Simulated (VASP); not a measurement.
VASP runs on W (bcc) share one base input (PBE GGA, plane waves, VASP's PBE PAW potentials (set 64)) and change the settings named in each case.

**POSCAR**
```
W
1
   -1.6217680000     1.5768580000     1.5753390000
    1.6217680000    -1.5768580000     1.5753390000
    1.6217680000     1.5768580000    -1.5753390000
W
1
Direct
  0.0000000000   0.0000000000   0.0000000000
```

**INCAR**
```
ALGO  =  Normal
EDIFF  =  1E-6
ENCUT  =  400
GGA  =  PE
ISIF  =  2
ISMEAR  =  1
LASPH  =  .TRUE.
LCHARG  =  .FALSE.
LMAXMIX  =  6
LREAL  =  .FALSE.
LWAVE  =  .FALSE.
NELM  =  100
PREC  =  Accurate
SIGMA  =  0.1
SYSTEM  =  W
```

**KPOINTS**
```
Automatic mesh
0
Gamma
15 15 15
0 0 0
```

POTCAR, in this order: W_sv (PBE.64 set). Program: vasp_std.

```json
[
 {"change": "base run", "E(σ→0) (eV/atom)": "-12.9446", "pressure (GPa)": "1.05", "−TS (eV)": "0.0001"},
 {"change": "ISMEAR = 2, SIGMA = 0.01", "E(σ→0) (eV/atom)": "-12.9445", "pressure (GPa)": "1.06", "−TS (eV)": "0.0000"},
 {"change": "ISMEAR = -1, SIGMA = 0.02", "E(σ→0) (eV/atom)": "-12.9446", "pressure (GPa)": "1.05", "−TS (eV)": "-0.0005"},
 {"change": "ISMEAR = 0", "E(σ→0) (eV/atom)": "-12.9446", "pressure (GPa)": "1.05", "−TS (eV)": "-0.0019"},
 {"change": "SIGMA = 0.2", "E(σ→0) (eV/atom)": "-12.9446", "pressure (GPa)": "1.04", "−TS (eV)": "0.0012"},
 {"change": "ISMEAR = -1", "E(σ→0) (eV/atom)": "-12.9439", "pressure (GPa)": "1.07", "−TS (eV)": "-0.0153"},
 {"change": "ISMEAR = -1, SIGMA = 0.2", "E(σ→0) (eV/atom)": "-12.9424", "pressure (GPa)": "1.19", "−TS (eV)": "-0.0674"},
 {"change": "ISMEAR = -5, SIGMA removed", "E(σ→0) (eV/atom)": "-12.9454", "pressure (GPa)": "1.31", "−TS (eV)": "0.0000"},
 {"change": "ISMEAR = -4, SIGMA removed", "E(σ→0) (eV/atom)": "(withheld)", "pressure (GPa)": "(withheld)", "−TS (eV)": "0.0000"}
]
```

### Question
Some entries are withheld; supply them.

### Answer

- ISMEAR = -4, SIGMA removed, E(σ→0) (eV/atom): -12.9164
- ISMEAR = -4, SIGMA removed, pressure (GPa): 1.70

Both shifts are numerical artefacts, not properties of W. ISMEAR = -4 is the linear tetrahedron method without Blöchl's corrections, whose energy and pressure still carry an interpolation error on this 15×15×15 mesh. Blöchl's corrections (ISMEAR = -5) reduce that error in the energy, but in metals the stress then leaves out the variation of the occupations, so that pressure is inaccurate too.

Unless said otherwise, spin-orbit coupling is left out, though it shifts the bands of the heavy elements here.

Left out are runs that ran out of time, are held back, or changed the cell or the kind of run, fixed moments of cells without a moment, rows past the twelfth, gaps on odd meshes, pressures of charged cells and columns that move by less than the noise.

The compound is W in the bcc structure. The cell was not relaxed at this level, it is distorted from the ideal structure.
